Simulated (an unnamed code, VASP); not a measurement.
# Ta2NF2 in two plane-wave programs

Aim: how closely do two programs agree when they are given the same cell, functional and k mesh? The cell is taken from a series of runs on this material, whose earlier steps may have relaxed, scaled, displaced or heated it; both programs get it as it stands.

Program: the unnamed code. Level of theory: plane waves, with VASP 6.6.1 beside it; PBE. Results are calculated unless marked as measured.

**1. The starting structure**

The cell holds 10 atoms: 2 N, 4 Ta and 4 F. Its edges and angles: a = 3.302 Å, b = 5.720 Å, c = 33.200 Å, α = 90.0°, β = 90.0°, γ = 90.0°. It derives from Ta2NF2. Vacuum lies along c.

**2. The unnamed code: single point, PBE, pair 1**

The unnamed code runs on its PAW soft_1 files.

A single point takes one fixed geometry, so differences don't come from the geometry; what else differs is listed under the comparison.

The input, input.yaml:

```yaml
crystal:
  lattice:
    - [3.3022391433, 0.0, 0.0]
    - [0.0, 5.7196459749, 0.0]
    - [0.0, 0.0, 33.2]
  atoms:
    - { symbol: "N", position: [0.5, 0.5, 0.3012048193] }
    - { symbol: "N", position: [0.0, 0.0, 0.3012048193] }
    - { symbol: Ta, position: [0.0, 0.3333333333, 0.3310625351] }
    - { symbol: Ta, position: [0.5, 0.8333333333, 0.3310625351] }
    - { symbol: Ta, position: [0.5, 0.1666666667, 0.2713471035] }
    - { symbol: Ta, position: [1.0, 0.6666666667, 0.2713471035] }
    - { symbol: F, position: [0.5, 0.1666666667, 0.3711747579] }
    - { symbol: F, position: [1.0, 0.6666666667, 0.3711747579] }
    - { symbol: F, position: [0.0, 0.3333333333, 0.2312348807] }
    - { symbol: F, position: [0.5, 0.8333333333, 0.2312348807] }
  periodic: [true, true, false]
kpoints:
  mp_grid: { grid: [12, 6, 1] }
hamiltonian:
  xc: pbe
  pseudopotentials: { kind: paw, paw: { folder: soft_1 } }
scf:
  occupations: { method: methfessel_paxton, width: 0.2 }
output:
  forces: true
  stress: true
  eigenvalues: true
```

The run is started by

```bash
> dft run input.yaml --threads 8 --pin off --max-ram 16384MiB --backend cpu --events-out ev --progress --plain --runs-dir out
```

Numbers of over 12 decimals in the logs are rounded to 6 here.

Log:

```text
Engine: dft, aarch64-unknown-linux-gnu
Pseudopotentials: kind: paw
Pseudopotential: N, paw, valence charge 5, recommended cutoff 420 eV (normal), soft_1/N.paw
Pseudopotential: Ta, paw, valence charge 13, recommended cutoff 420 eV (normal), soft_1/Ta.paw
Pseudopotential: F, paw, valence charge 7, recommended cutoff 420 eV (normal), soft_1/F.paw
Functional definition: PBE
  parameter kappa = 0.804
  parameter beta = 0.066725
  exchange = pbe_x(kappa = kappa, mu = beta*pi^2/3)
  correlation = pbe_c(beta = beta)
Crystal: 10 atoms, lattice volume = 627.070 Å³
Basis set: ecut = 420 eV, 12287 PW (Γ), exchange–correlation on 48×80×450 points (8 copies of the dense FFT grid, shifted against one another)
Bands: 55, of which v1, the nominal top of the filled ones, is band 45 counted from 1 (44 counted from 0)
Symmetry: 8 space group operations
Space group: P-3m1 (ITA 164), of the structure as read, at distance tolerance 8.6e-5 Å
k-points: 28 of 72
Non-local potential: N, projectors of the file, l = 0: 2, l = 1: 2, l = 2: 1
Non-local potential: Ta, projectors of the file, l = 0: 3, l = 1: 2, l = 2: 2, l = 3: 1
Non-local potential: F, projectors of the file, l = 0: 2, l = 1: 2, l = 2: 1
PAW form: soft (Blöchl's): semilocal exchange-correlation on the pseudo side does not see the compensation charge
PAW one-centre angular grid: N, 110 points (default); XC on 64 Gauss nodes
PAW one-centre angular grid: Ta, 590 points (default); XC on 64 Gauss nodes
PAW one-centre angular grid: F, 110 points (default); XC on 64 Gauss nodes
Initial density: superposition of atomic densities (neutral atoms: chi_scale 0, normalization atom)
Initial wavefunctions: pseudopotential atomic-orbital guess
Functional: x = pbe(κ = 0.804, μ = 0.219515), c = pbe(β = 0.066725)
SCF iter   1: F=—  HF=-43745.606806 eV  |F-HF|=—  |Δ(HF+E_count)|=         —  Δρ=5.55e-2  dr2=2.72e1  ethr=3.10e-3  ⟨swp⟩=10.3  Hψ=9587  notcnv=0
preconditioner: auto → LDOS  [metal: Δε(μ)=0.070 eV  Ē_g=10.105 eV  σ=0.200 eV  W_gap=0.29  n_scr=64 (ndim 8)  ℏωp=10.5 eV  f_vac=0.776  D(μ)=3.29/eV (n_scr^D=10)  β→1.0]
SCF iter   2: F=—  HF=-43742.211187 eV  |F-HF|=—  |Δ(HF+E_count)|=    3.40e0  S|Δr|=    0.00e0  Δρ=5.25e-2  dr2=1.36e1  ethr=3.10e-3  ⟨swp⟩=7.0  Hψ=5587  notcnv=0  defer=61
SCF iter   3: F=—  HF=-43738.685572 eV  |F-HF|=—  |Δ(HF+E_count)|=    3.53e0  S|Δr|=    0.00e0  Δρ=1.37e-2  dr2=7.84e-1  ethr=3.10e-3  ⟨swp⟩=5.0  Hψ=4810  notcnv=0  defer=60
SCF iter   4: F=—  HF=-43738.468693 eV  |F-HF|=—  |Δ(HF+E_count)|=   2.17e-1  S|Δr|=    0.00e0  Δρ=2.04e-3  dr2=2.66e-2  ethr=8.71e-4  ⟨swp⟩=3.1  Hψ=3334  notcnv=0  defer=65
SCF iter   5: F=—  HF=-43738.478575 eV  |F-HF|=—  |Δ(HF+E_count)|=   9.88e-3  S|Δr|=    0.00e0  Δρ=6.38e-4  dr2=3.55e-3  ethr=2.96e-5  ⟨swp⟩=3.1  Hψ=3507  notcnv=0  defer=65
SCF iter   6: F=—  HF=-43738.478040 eV  |F-HF|=—  |Δ(HF+E_count)|=   5.35e-4  S|Δr|=    0.00e0  Δρ=2.74e-4  dr2=2.44e-4  ethr=3.95e-6  ⟨swp⟩=3.1  Hψ=2960  notcnv=0  defer=65
SCF iter   7: F=—  HF=-43738.478133 eV  |F-HF|=—  |Δ(HF+E_count)|=   9.29e-5  S|Δr|=    0.00e0  Δρ=9.94e-5  dr2=4.10e-5  ethr=2.71e-7  ⟨swp⟩=4.0  Hψ=3880  notcnv=0  defer=65
SCF iter   8: F=—  HF=-43738.477916 eV  |F-HF|=—  |Δ(HF+E_count)|=   2.17e-4  S|Δr|=    0.00e0  Δρ=3.39e-5  dr2=5.10e-6  ethr=4.55e-8  ⟨swp⟩=3.6  Hψ=3623  notcnv=0  defer=66
SCF iter   9: F=—  HF=-43738.477916 eV  |F-HF|=—  |Δ(HF+E_count)|=   1.21e-7  S|Δr|=    0.00e0  Δρ=6.96e-6  dr2=2.45e-7  ethr=5.66e-9  ⟨swp⟩=3.5  Hψ=3492  notcnv=0  defer=66
SCF iter  10: F=-43738.477916 eV  HF=-43738.477916 eV  |F-HF|=1.18e-8  |Δ(HF+E_count)|=   8.29e-8  S|Δr|=    0.00e0  Δρ=7.53e-7  dr2=2.89e-9  ethr=1.11e-10  ⟨swp⟩=26.0  Hψ=12140  notcnv=0
SCF 1 converged in 10 iterations: F = -43738.477916 eV  dr2 = 2.89e-9
  greatest PAW one-centre occupation: 0.999 electrons in one spin orbital (limit 2), on the Ta atom at site 5 (counted from 0), in its partial waves of l = 0
SCF converged after 10 iterations
Stability not checked: this state was not tested for a lower state beside it, because cold or Methfessel-Paxton smearing, or corrected tetrahedra, fill the levels in a way that the test cannot read (fill_not_monotonic; see scf.lower_state_search)
Free energy (F): -43738.477916 eV
Harris-Foulkes:  -43738.477916 eV  (|F-HF|=1.18e-8)
Internal energy: -43738.490387 eV  (E = F + TS)
E sigma→0 (E₀):  -43738.481034 eV
Entropy (-TS):   0.012471 eV (1.247 meV/atom)
Fermi energy:    -3.642088 eV
--- Per-component energies (eV) ---
  E_band       = -2318.241264
  E_kinetic    = 2632.790275
  E_local      = -257126.910474  (includes V_loc(G=0)·N_el)
  E_nonlocal   = 373.876366
  E_hartree    = 127013.224283
  E_xc         = -1713.136772
  E_vxc        = -1482.147157  (∫ρ·V_xc dr)
  E_paw        = -34293.705019  (= ΣΔE_a)
  E_vpaw       = -742.292754  (= ΣTr[D̂ρ^β])
  E_aug_tail   = 0.004936  (compensation charges beyond the density's cutoff)
  E_ewald      = 119375.366017
  E_smearing   = 0.012471  (= −TS)
  E_closure    = 0.000000  (closes the sum)
  Σ components = -43738.477916   (vs F -43738.477916, Δ=0.00e0)
--- Forces (eV/Å), atoms counted from 1 ---
  atom   1  N      0.00000000    -0.00000000     0.00000000
  atom   2  N     -0.00000000    -0.00000000     0.00000000
  atom   3  Ta     0.00000000    -0.01203466    -0.01413617
  atom   4  Ta     0.00000000    -0.01203466    -0.01413617
  atom   5  Ta    -0.00000000     0.01203466     0.01413617
  atom   6  Ta    -0.00000000     0.01203466     0.01413617
  atom   7  F     -0.00000000     0.00106626    -0.00302931
  atom   8  F     -0.00000000     0.00106626    -0.00302931
  atom   9  F     -0.00000000    -0.00106626     0.00302931
  atom  10  F     -0.00000000    -0.00106626     0.00302931
  max |Σ_I F_I| component: 1.04e-17 eV/Å
--- 2D stress c σ (N/m, compression-positive) ---
       -0.149059       0.000000       0.000000
        0.000000       0.151515       0.000000
        0.000000       0.000000       0.000000
  P = ½ c Tr σ = 0.0012 N/m
--- Band table (eV; the first three rows and the last of 28) ---
  k-point 0: bands = [... 41 lower, -6.0513, -6.0487, -4.3270, -3.7489, -3.4224, -3.3204, -2.6689, -2.4425, ... 6 higher]
  k-point 1: bands = [... 41 lower, -6.2136, -5.9129, -4.1434, -3.7001, -3.6930, -3.4258, -2.6559, -2.4410, ... 6 higher]
  k-point 2: bands = [... 41 lower, -6.5375, -5.5317, -4.3078, -4.0472, -3.9767, -2.9525, -2.7570, -2.5799, ... 6 higher]
  k-point 27: bands = [... 41 lower, -7.4408, -3.4242, -3.4242, -3.3207, -3.3207, -2.6695, -2.6695, -1.8869, ... 6 higher]
  ° read free of the cell's end (the report's vacuum.weakly_bound_levels)
```

The job ended after 12 s (8 threads of Arm Neoverse V2, shared host; peak memory 2.2 GiB).

**3. VASP: single point, PBE, pair 1**

The same cell, functional, mesh and smearing now go to VASP, with its own data sets.

Lines of VASP's logs that name or quote its potential files are left out.

The input, INCAR:

```
SYSTEM = Ta2NF2
PREC = Accurate
ENCUT = 520
EDIFF = 1E-06
NELM = 120
ISMEAR = 1
SIGMA = 0.2
LREAL = .FALSE.
ALGO = Normal
GGA = PE
NBANDS = 51
LASPH = .TRUE.
LORBIT = 11
LWAVE = .FALSE.
LCHARG = .FALSE.
ISIF = 2
LDIPOL = .TRUE.
IDIPOL = 3
DIPOL = 0.5 0.5 0.301
LVHAR = .TRUE.
GGA_COMPAT = .FALSE.
NELMDL = -8
KPAR = 2
```

The input, POSCAR:

```
Ta2NF2
1.0
    3.3022391433      0.0000000000      0.0000000000
    0.0000000000      5.7196459749      0.0000000000
    0.0000000000      0.0000000000     33.2000000000
N Ta F
2 4 4
Direct
    0.5000000000      0.5000000000      0.3012048193
    0.0000000000      0.0000000000      0.3012048193
    0.0000000000      0.3333333333      0.3310625351
    0.5000000000      0.8333333333      0.3310625351
    0.5000000000      0.1666666667      0.2713471035
    0.0000000000      0.6666666667      0.2713471035
    0.5000000000      0.1666666667      0.3711747579
    0.0000000000      0.6666666667      0.3711747579
    0.0000000000      0.3333333333      0.2312348807
    0.5000000000      0.8333333333      0.2312348807
```

The input, KPOINTS:

```
Automatic mesh
0
Gamma
12 6 1
0 0 0
```

The projector-augmented-wave data sets are N, Ta_pv and F (PBE family, release 64).

The run is started by

```bash
> mpirun -np 2 vasp_std
```

Log:

```text
[banner, memory and clock lines left out]
running    2 mpi-ranks, on    1 nodes
 distrk:  each k-point on    1 cores,    2 groups
 distr:  one band on    1 cores,    1 groups

 POSCAR found type information on POSCAR N TaF
 POSCAR found :  3 types and      10 ions
 LDA part: xc-table for (Slater+PW92), standard interpolation
 POSCAR, INCAR and KPOINTS ok, starting setup
 FFT: planning ... GRIDC
 FFT: planning ... GRID_SOFT
 FFT: planning ... GRID
 WAVECAR not read
 entering main loop
       N       E                     dE             d eps       ncg     rms          rms(c)
DAV:   1     0.783550774740E+03    0.78355E+03   -0.40002E+04  3560   0.128E+03
DAV:   2     0.750458188646E+01   -0.77605E+03   -0.75531E+03  3919   0.324E+02
DAV:   3    -0.937596081537E+02   -0.10126E+03   -0.10012E+03  3399   0.117E+02
DAV:   4    -0.971639047618E+02   -0.34043E+01   -0.33674E+01  3648   0.227E+01
DAV:   5    -0.972627733588E+02   -0.98869E-01   -0.98374E-01  3693   0.341E+00
DAV:   6    -0.972658581902E+02   -0.30848E-02   -0.30792E-02  3661   0.620E-01
DAV:   7    -0.972660003710E+02   -0.14218E-03   -0.14207E-03  3696   0.118E-01
DAV:   8    -0.972660072219E+02   -0.68509E-05   -0.68469E-05  3389   0.260E-02    0.418E+01
DAV:   9    -0.867362739511E+02    0.10530E+02   -0.60753E+01  3495   0.340E+01    0.187E+01
DAV:  10    -0.864462344123E+02    0.29004E+00   -0.43943E+00  3429   0.990E+00    0.828E+00
DAV:  11    -0.863900396003E+02    0.56195E-01   -0.53189E-01  3600   0.359E+00    0.109E+00
DAV:  12    -0.863689678441E+02    0.21072E-01   -0.87298E-02  3896   0.146E+00    0.467E-01
DAV:  13    -0.863676633774E+02    0.13045E-02   -0.28673E-02  3488   0.752E-01    0.218E-01
DAV:  14    -0.863665400904E+02    0.11233E-02   -0.79436E-03  3680   0.401E-01    0.102E-01
[...]
DAV:  20    -0.863673665251E+02   -0.16822E-03   -0.17094E-05  3136   0.148E-02    0.222E-03
DAV:  21    -0.863675201162E+02   -0.15359E-03   -0.76499E-06  2749   0.665E-03    0.258E-03
DAV:  22    -0.863675509842E+02   -0.30868E-04   -0.72721E-07  2168   0.210E-03    0.171E-03
DAV:  23    -0.863675707362E+02   -0.19752E-04   -0.12453E-06  2152   0.375E-03    0.862E-04
DAV:  24    -0.863675778314E+02   -0.70952E-05   -0.38001E-07  2125   0.227E-03    0.679E-04
DAV:  25    -0.863675793588E+02   -0.15274E-05   -0.66461E-08  2040   0.908E-04    0.314E-04
DAV:  26    -0.863675810346E+02   -0.16759E-05   -0.10489E-07  2047   0.851E-04    0.169E-04
DAV:  27    -0.863675811431E+02   -0.10849E-06   -0.83243E-09  1840   0.404E-04
   1 F= -.86367581E+02 E0= -.86371723E+02  d E =0.124246E-01
```

OUTCAR, selected parts (step 3):

```text
ion  position               nearest neighbor table
   1  0.500  0.500  0.301-   5 2.15   4 2.15   6 2.15   6 2.15   3 2.15   3 2.15
   2  0.000  0.000  0.301-   6 2.15   3 2.15   5 2.15   5 2.15   4 2.15   4 2.15
   3  0.000  0.333  0.331-   2 2.15   1 2.15   1 2.15   7 2.33   7 2.33   8 2.33   5 2.75   5 2.75
                             6 2.75   4 3.30   4 3.30   4 3.30   4 3.30
   4  0.500  0.833  0.331-   1 2.15   2 2.15   2 2.15   8 2.33   8 2.33   7 2.33   6 2.75   6 2.75
                             5 2.75   3 3.30   3 3.30   3 3.30   3 3.30
   5  0.500  0.167  0.271-   1 2.15   2 2.15   2 2.15   9 2.33   9 2.33  10 2.33   3 2.75   3 2.75
                             4 2.75   6 3.30   6 3.30   6 3.30   6 3.30
   6  0.000  0.667  0.271-   2 2.15   1 2.15   1 2.15  10 2.33  10 2.33   9 2.33   4 2.75   4 2.75
                             3 2.75   5 3.30   5 3.30   5 3.30   5 3.30
   7  0.500  0.167  0.371-   3 2.33   3 2.33   4 2.33
   8  0.000  0.667  0.371-   4 2.33   4 2.33   3 2.33
   9  0.000  0.333  0.231-   5 2.33   5 2.33   6 2.33
  10  0.500  0.833  0.231-   6 2.33   6 2.33   5 2.33

  LATTYP: Found a simple orthorhombic cell.
 ALAT       =     3.3022391433
 B/A-ratio  =     1.7320508076
 C/A-ratio  =    10.0537842837

 Subroutine GETGRP returns: Found  4 space group operations
 (whereof  2 operations were pure point group operations)

The static configuration has the point symmetry C_1h.
 The point group associated with its full space group is C_2h.

 Found     28 irreducible k-points:

   k-points           NKPTS =     28   k-points in BZ     NKDIM =     28   number of bands    NBANDS=     51

   dimension x,y,z NGX =    28 NGY =   48 NGZ =  250
   dimension x,y,z NGXF=    56 NGYF=   96 NGZF=  500

   ENCUT  =  520.0 eV  38.22 Ry    6.18 a.u.   6.14 10.63 61.73*2*pi/ulx,y,z

   NELECT =      82.0000    total number of electrons

 k-points in reciprocal lattice and weights: Automatic mesh
   0.00000000  0.00000000  0.00000000       0.014
   0.08333333  0.00000000  0.00000000       0.028
   0.16666667  0.00000000  0.00000000       0.028
   0.25000000  0.00000000  0.00000000       0.028
   0.33333333  0.00000000  0.00000000       0.028
   0.41666667  0.00000000  0.00000000       0.028
   0.50000000  0.00000000  0.00000000       0.014
   0.00000000  0.16666667  0.00000000       0.028
   0.08333333  0.16666667  0.00000000       0.056
[...]
0.41666667  0.50000000  0.00000000       0.028
   0.50000000  0.50000000  0.00000000       0.014

 dipolmoment           0.000000      0.000000     -0.000003 electrons x Angstroem

 average (electrostatic) potential at core
       1 -73.0645       2 -73.0645       3 -45.9169       4 -45.9169       5 -45.9169
       6 -45.9169       7 -84.0904       8 -84.0904       9 -84.0904      10 -84.0904

 E-fermi :  -1.6613

 k-point     1 :       0.0000    0.0000    0.0000
  band No.  band energies     occupation
    ...
     37      -5.4650      2.00000
     38      -4.0777      2.00000
     39      -4.0750      2.00000
     40      -2.3393      2.00002
     41      -1.7535      1.69592
     42      -1.4453     -0.06313
     43      -1.3392     -0.04515
     44      -0.6927     -0.00000
     45      -0.4511     -0.00000
     46      -0.0244     -0.00000
    ...

 k-point     2 :       0.0833    0.0000    0.0000
  band No.  band energies     occupation
    ...
     37      -5.2765      2.00000
     38      -4.1940      2.00000
     39      -3.9808      2.00000
     40      -2.1949      2.00106
     41      -1.8302      2.00109
     42      -1.5569      0.23628
     43      -1.5052      0.03023
     44      -0.6201     -0.00000
     45      -0.4019     -0.00000
     46      -0.2662     -0.00000
    ...

 k-point     3 :       0.1667    0.0000    0.0000
  band No.  band energies     occupation
    ...
     38      -4.4056      2.00000
     39      -3.7658      2.00000
     40      -2.3716      2.00001
     41      -2.0702      2.01381
     42      -1.9352      2.06566
     43      -1.0713     -0.00025
     44      -0.7793     -0.00000
     45      -0.6234     -0.00000
     46      -0.0182     -0.00000
     47       0.3036     -0.00000
    ...

  Total        0.2654504      0.6096522      0.0902913      0.0000000     -0.0353808      0.0000000
  in kB        0.6782319      1.5576754      0.2306962      0.0000000     -0.0903987      0.0000000
  external PRESSURE =       0.8222012 kB  Pullay stress =       0.0000000 kB

  energy-cutoff  :      520.00
  volume of cell :      627.07
      direct lattice vectors                 reciprocal lattice vectors
     3.302239143  0.000000000  0.000000000     0.302824828  0.000000000  0.000000000
     0.000000000  5.719645975  0.000000000     0.000000000  0.174835996  0.000000000
     0.000000000  0.000000000 33.200000000     0.000000000  0.000000000  0.030120482

 POSITION                                       TOTAL-FORCE (eV/Angst)
 -----------------------------------------------------------------------------------
      1.65112      2.85982     10.00000         0.000000      0.000000     -0.000000
      0.00000      0.00000     10.00000        -0.000000      0.000000     -0.000000
      0.00000      1.90655     10.99128        -0.000000     -0.011358      0.023078
      1.65112      4.76637     10.99128        -0.000000     -0.011358      0.023078
      1.65112      0.95327      9.00872        -0.000000      0.011358     -0.023078
      0.00000      3.81310      9.00872        -0.000000      0.011358     -0.023078
      1.65112      0.95327     12.32300        -0.000000      0.001025      0.024258
      0.00000      3.81310     12.32300        -0.000000      0.001025      0.024258
      0.00000      1.90655      7.67700        -0.000000     -0.001025     -0.024258
      1.65112      4.76637      7.67700        -0.000000     -0.001025     -0.024258
 -----------------------------------------------------------------------------------
    total drift:                                0.000000     -0.000000     -0.000140

  FREE ENERGIE OF THE ION-ELECTRON SYSTEM (eV)
  ---------------------------------------------------
  free  energy   TOTEN  =       -86.3675811431 eV

  energy  without entropy=      -86.3800057229  energy(sigma->0) =      -86.37172267

 vacuum level on the upper side and lower side of the slab         2.021         2.021

 total charge
# of ion       s       p       d       tot
------------------------------------------
    1        1.236   2.536   0.000   3.772
    2        1.236   2.536   0.000   3.772
    3        0.265   6.153   2.533   8.951
    4        0.265   6.153   2.533   8.951
    5        0.265   6.153   2.533   8.951
    6        0.265   6.153   2.533   8.951
    7        1.739   4.330   0.000   6.069
    8        1.739   4.330   0.000   6.069
    9        1.739   4.330   0.000   6.069
   10        1.739   4.330   0.000   6.069
--------------------------------------------------
tot         10.488  47.005  10.132  67.624

[... 3 further parts left out ...]
```

The run ends at a pressure of 0.08 GPa, with forces up to 0.026 eV/Å.

**4. Side by side**

Known differences besides the potentials themselves: the unnamed code cuts the interaction across the vacuum, VASP repeats the sheet with a dipole correction (LDIPOL); the data sets hold 90 valence electrons in the unnamed code (on its PAW soft_1 files) and 82 in VASP; the cutoff is 420 eV in the unnamed code and 520 eV in VASP. Total energies have different zeros and are not compared.

The largest component of a force difference here is 37 meV/Å. Where the cell holds vacuum, a pressure given here is an average over it and none of the material.

**5. Other set-ups**

Further runs change the set-up of one program: the unnamed code's method, potentials or start, or VASP's data sets, cutoff or form of LDA. The table gives that difference for each run.

```
                                      run  r.m.s. force difference (meV/Å)
                                 as above                               17
VASP with the data sets N, Ta_sv_GW and F                              9.1
```

(Continued in part 2 of 2.)

[Lines on the potential files, build, host, timing and source positions are cut from VASP's logs without a mark.]

[Logs are printed without paths, hosts, clocks, repeated set-up lines and the standing remarks that a program may print on its own settings, such as how far it seeks lower states.]

[Hosts, paths, dates, database ids (printed as entryN), source tags and the programs' standing remarks are cut or masked in the printed files.]

[VASP runs that did not converge can be left out without a line of their own.]
